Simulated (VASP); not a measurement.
# TeWSe in VASP: notebook

One slab, TeWSe, is run at these levels: PBE+D3(BJ); tasks: single point.

Everything below comes from runs of VASP 6.6.1. Logs are shortened: lines on timing, memory, paths and dates and some standing lists are left out, and cuts for length are marked.

## Step 1: The cell of the first run

The cell holds a slab with vacuum, 6 atoms: a = 3.396 Å, b = 3.396 Å, c = 24.525 Å, α = 90.00°, β = 90.00°, γ = 120.00°.

The cell was built by a generator and needn't be a form met in nature.

## Step 2: Single point, PBE+D3(BJ) (upper layer slid by (0/6, 0/6) of the cell)

File INCAR:

```
SYSTEM = TeWSe
  ALGO = Normal
  DIPOL = 0.5 0.5 0.399
  EDIFF = 1E-6
  ENCUT = 520
  GGA = PE
  IDIPOL = 3
  ISIF = 2
  ISMEAR = 0
  IVDW = 12
  LASPH = .TRUE.
  LCHARG = .FALSE.
  LDIPOL = .TRUE.
  LREAL = .FALSE.
  LWAVE = .FALSE.
  NBANDS = 35
  NELM = 80
  PREC = Accurate
  SIGMA = 0.05
```

File KPOINTS:

```
k-points
0
G
  9 9 1
  0 0 0
```

File POSCAR:

```
TeWSe
1.0
    3.3961144824      0.0000000000      0.0000000000
   -1.6980572412      2.9411214159      0.0000000000
    0.0000000000      0.0000000000     24.5253017664
W Se Te
2 2 2
Direct
    0.0000000000      0.0000000000      0.2601927016
    0.0000000000      0.0000000000      0.5383826616
    0.3333333333      0.6666666667      0.3267095736
    0.3333333333      0.6666666667      0.4718657896
    0.3333333333      0.6666666667      0.1834839809
    0.3333333333      0.6666666667      0.6150913824
```

Potentials or basis: VASP PAW PBE potentials, release 64 (W_sv, Se, Te).

Started as:

```bash
cat potpaw_PBE.64/W_sv/POTCAR potpaw_PBE.64/Se/POTCAR potpaw_PBE.64/Te/POTCAR > POTCAR
mpirun -np 1 vasp_std > vasp.out
```

OUTCAR:

```text
SYSTEM = TeWSe
   EDIFF = 1E-6
   ENCUT = 520
   GGA = PE
   ISIF = 2
   ISMEAR = 0
   IVDW = 12
   LASPH = .TRUE.
   LREAL = .FALSE.
   NELM = 80
   PREC = Accurate
 IVDW          = 12

 ion  position               nearest neighbor table
   1  0.000  0.000  0.260-   3 2.55   3 2.55   3 2.55   5 2.72   5 2.72   5 2.72
   2  0.000  0.000  0.538-   4 2.55   4 2.55   4 2.55   6 2.72   6 2.72   6 2.72
   3  0.333  0.667  0.327-   1 2.55   1 2.55   1 2.55
   4  0.333  0.667  0.472-   2 2.55   2 2.55   2 2.55
   5  0.333  0.667  0.183-   1 2.72   1 2.72   1 2.72
   6  0.333  0.667  0.615-   2 2.72   2 2.72   2 2.72

  LATTYP: Found a hexagonal cell.
 ALAT       =     3.3961144824
 C/A-ratio  =     7.2215768619

  Lattice vectors:

 A1 = (   3.3961144824,   0.0000000000,   0.0000000000)
 A2 = (  -1.6980572412,   2.9411214159,   0.0000000000)
 A3 = (   0.0000000000,   0.0000000000,  24.5253017664)

Analysis of symmetry for initial positions (statically):
=====================================================================
 Subroutine PRICEL returns:
 Original cell was already a primitive cell.

 Routine SETGRP: Setting up the symmetry group for a
 hexagonal supercell.

 Subroutine GETGRP returns: Found 12 space group operations
 (whereof  6 operations were pure point group operations)
 out of a pool of 24 trial point group operations.

The static configuration has the point symmetry C_3v.
 The point group associated with its full space group is D_3h.

Analysis of symmetry for dynamics (positions and initial velocities):
=====================================================================
 Subroutine PRICEL returns:
 Original cell was already a primitive cell.

 Routine SETGRP: Setting up the symmetry group for a
 hexagonal supercell.

 Subroutine GETGRP returns: Found 12 space group operations
 (whereof  6 operations were pure point group operations)
 out of a pool of 24 trial point group operations.

The dynamic configuration has the point symmetry C_3v.
 The point group associated with its full space group is D_3h.

 Subroutine INISYM returns: Found 12 space group operations
 (whereof  6 operations are pure point group operations),
 and found     1 'primitive' translations

----------------------------------------------------------------------------------------

                                     Primitive cell

  volume of cell :     244.9682

  direct lattice vectors                    reciprocal lattice vectors
     3.396114482  0.000000000  0.000000000     0.294454149  0.170003182  0.000000000
    -1.698057241  2.941121416  0.000000000     0.000000000  0.340006364  0.000000000
[... 91 lines left out ...]
   NELECT =      52.0000    total number of electrons
   NUPDOWN=      -1.0000    fix difference up-down
   EMIN   =  10.00;   EMAX   =-10.00  energy-range for DOS
[... 5 lines left out ...]
     AMIX     =   0.40;   BMIX     =  1.00
     AMIX_MAG =   1.60;   BMIX_MAG =  1.00
  volume/ion in A,a.u.               =      40.83       275.52
  Fermi-wavevector in a.u.,A,eV,Ry     =   0.976576  1.845461 12.975887  0.953701
  Thomas-Fermi vector in A             =   2.107206
   LORBIT       =      0    0 simple, 1 ext, 2 COOP (PROOUT), +10 PAW based schemes
   GGA     = PE    functional components
   LHFCALC =     F    Hartree Fock is set to
   AEXX    =    0.0000 exact exchange contribution
   IVDW    =    12    specifies the selected vdW correction
   LEPSILON=     F    determine dielectric tensor
   LRPA    =     F    only Hartree local field effects (RPA)
 non-spin polarized calculation
 Gauss-broadening in eV      SIGMA  =   0.05
  energy-cutoff  :      520.00
  volume of cell :      244.97
 maximum number of plane-waves:      6619
 NGX is ok and might be reduce to    28
   NGX = 13   NGY = 13   NGZ = 91

 dipolmoment           0.000000      0.000000      0.000084 electrons x Angstroem

 number of electron      51.9999999 magnetization

 dipolmoment           0.000000      0.000000     -0.000001 electrons x Angstroem

 Free energy of the ion-electron system (eV)
  ---------------------------------------------------
  ext. energy  EPLUGINS =         0.00000000
  ---------------------------------------------------
  free energy    TOTEN  =       -40.79801339 eV

  energy without entropy =      -40.79801339  energy(sigma->0) =      -40.79801339

 E-fermi :   2.5135     XC(G=0):  -6.3837

 val. band max:        2.1081154035   @ k =   0.0000   0.0000   0.0000
 cond. band min:       3.2682409016   @ k =   0.2222   0.1111   0.0000
 fundamental gap:      1.1601254981
 Fermi energy:         2.5135153804

 k-point     1 :       0.0000    0.0000    0.0000
  band No.  band energies     occupation
      1     -72.0728      2.00000
      2     -72.0728      2.00000
      3     -36.3174      2.00000
      4     -36.3174      2.00000
      5     -36.2098      2.00000
      6     -36.2098      2.00000
[... 445 lines left out ...]
     34       6.5210      0.00000
     35       6.7107      0.00000

------------------------ aborting loop because EDIFF is reached ----------------------------------------

 vacuum level on the upper side and lower side of the slab       (xc-potential included)        -0.126        -0.126

 Edisp (eV)   -2.46914

 E8    (eV) :    -1.1647

  FORCE on cell =-STRESS in cart. coord.  units (eV):
  Direction    XX          YY          ZZ          XY          YZ          ZX
  --------------------------------------------------------------------------------------
  -------------------------------------------------------------------------------------
  Total      -0.08780    -0.08780     0.16274     0.00000     0.00000     0.00000
  in kB      -0.57422    -0.57422     1.06439     0.00000     0.00000     0.00000
  external pressure =       -0.03 kB  Pullay stress =        0.00 kB

 VOLUME and BASIS-vectors are now :
 -----------------------------------------------------------------------------
  energy-cutoff  :      520.00
  volume of cell :      244.97
      direct lattice vectors                 reciprocal lattice vectors
     3.396114482  0.000000000  0.000000000     0.294454149  0.170003182  0.000000000
    -1.698057241  2.941121416  0.000000000     0.000000000  0.340006364  0.000000000
     0.000000000  0.000000000 24.525301766     0.000000000  0.000000000  0.040774218

 POSITION                                       TOTAL-FORCE (eV/Angst)
 -----------------------------------------------------------------------------------
      0.00000      0.00000      6.38130        -0.000000      0.000000     -0.009126
      0.00000      0.00000     13.20400         0.000000      0.000000      0.009126
     -0.00000      1.96075      8.01265        -0.000000     -0.000000     -0.019296
     -0.00000      1.96075     11.57265        -0.000000     -0.000000      0.019296
     -0.00000      1.96075      4.50000         0.000000      0.000000     -0.009018
     -0.00000      1.96075     15.08530         0.000000     -0.000000      0.009018
 -----------------------------------------------------------------------------------
    total drift:                                0.000000     -0.000000      0.000017

  FREE ENERGIE OF THE ION-ELECTRON SYSTEM (eV)
  ---------------------------------------------------
  free  energy   TOTEN  =       -43.2671582037 eV

  energy  without entropy=      -43.2671582037  energy(sigma->0) =      -43.26715820

 vacuum level on the upper side and lower side of the slab         6.310         6.310
```

OSZICAR:

```text
N       E                     dE             d eps       ncg     rms          rms(c)
DAV:   1     0.440067244730E+03    0.44007E+03   -0.26572E+04  1000   0.128E+03
DAV:   2    -0.122871070571E+02   -0.45235E+03   -0.43967E+03  1060   0.313E+02
DAV:   3    -0.414741876926E+02   -0.29187E+02   -0.28787E+02  1029   0.762E+01
[... 15 lines left out ...]
DAV:  19    -0.407979827595E+02   -0.20962E-04   -0.45239E-07   707   0.250E-03    0.436E-03
DAV:  20    -0.407980068731E+02   -0.24114E-04   -0.80553E-07   743   0.222E-03    0.250E-03
DAV:  21    -0.407980120519E+02   -0.51788E-05   -0.18998E-07   648   0.125E-03    0.562E-04
DAV:  22    -0.407980132280E+02   -0.11762E-05   -0.84091E-08   580   0.905E-04    0.734E-04
DAV:  23    -0.407980133943E+02   -0.16623E-06   -0.18981E-08   529   0.406E-04
   1 F= -.43267158E+02 E0= -.43267158E+02  d E =-.980709E-32
```

It took 2.6 min on 1 thread of Intel Xeon Platinum 8488C (Sapphire Rapids), shared host; peak memory 0.43 GiB.

What came out:

```yaml
Free_energy: -43.2672 eV
Largest_force: 0.019 eV/Å
Band_gap_on_the_k_mesh: 1.16 eV, indirect (least direct gap 1.46 eV)
Dispersion_energy_per_atom: -0.412 eV
```

Forces on the atoms (eV/Å):
```
W    0.000  0.000 -0.009
W    0.000  0.000  0.009
Se   0.000  0.000 -0.019
Se   0.000  0.000  0.019
Te   0.000  0.000 -0.009
Te   0.000  0.000  0.009
```

Caveat: spin-orbit coupling is left out, which moves the levels of the heavy elements.

## Step 3: Single point, PBE+D3(BJ) (upper layer slid by (1/6, 2/6) of the cell)

File INCAR:

```
  PREC = Accurate
  ENCUT = 520
  EDIFF = 1E-6
  ISMEAR = 0
  SIGMA = 0.05
  LREAL = F
  LASPH = T
  NELM = 60
  ALGO = Fast
  ISIF = 2
  LWAVE = F
  LCHARG = F
  LDIPOL = T
  IDIPOL = 3
  DIPOL = 0.5 0.5 0.399
  GGA = PE
  IVDW = 12
  NBANDS = 35
```

File KPOINTS:

```
regular mesh
0
Gamma
  9 9 1
```

File POSCAR:

```
TeWSe
1.0
    3.3961144824      0.0000000000      0.0000000000
   -1.6980572412      2.9411214159      0.0000000000
    0.0000000000      0.0000000000     24.5253017664
W Se Te
2 2 2
Direct
    0.0000000000      0.0000000000      0.2601927016
    0.1666666667      0.3333333333      0.5383826616
    0.3333333333      0.6666666667      0.3267095736
    0.5000000000      1.0000000000      0.4718657896
    0.3333333333      0.6666666667      0.1834839809
    0.5000000000      1.0000000000      0.6150913824
```

Potentials or basis: VASP PAW PBE potentials, release 64 (W_sv, Se, Te).

Started as:

```bash
cat potpaw_PBE.64/W_sv/POTCAR potpaw_PBE.64/Se/POTCAR potpaw_PBE.64/Te/POTCAR > POTCAR
mpirun -np 1 vasp_std > vasp.out
```

It took 6.5 min on 1 thread of Intel Xeon Platinum 8488C (Sapphire Rapids), shared host; peak memory 0.5 GiB.

Results (log left out):

| Quantity | Value |
| --- | --- |
| Free energy | -43.3015 eV |
| Largest force | 0.082 eV/Å |
| Band gap on the k mesh | 1.21 eV, indirect (least direct gap 1.46 eV) |
| Dispersion energy per atom | -0.412 eV |

Forces in eV/Å, atoms in the order of the input:
```
W    0.000 -0.010  0.008
W    0.000  0.010 -0.006
Se   0.000 -0.038  0.069
Se   0.000  0.040 -0.071
Te   0.000  0.000 -0.007
Te   0.000 -0.001  0.006
```

Levels at points of the mesh, in eV from the valence-band top:
| k point | band 23 | band 24 | band 25 | band 26 | band 27 | band 28 | band 29 | band 30 |
| --- | --- | --- | --- | --- | --- | --- | --- | --- |
| (0.00, 0.00, 0.00) | -1.00 | -1.00 | -0.82 | 0.00 | 2.66 | 2.68 | 2.70 | 2.72 |

Caveat: spin-orbit coupling is left out, which moves the levels of the heavy elements.
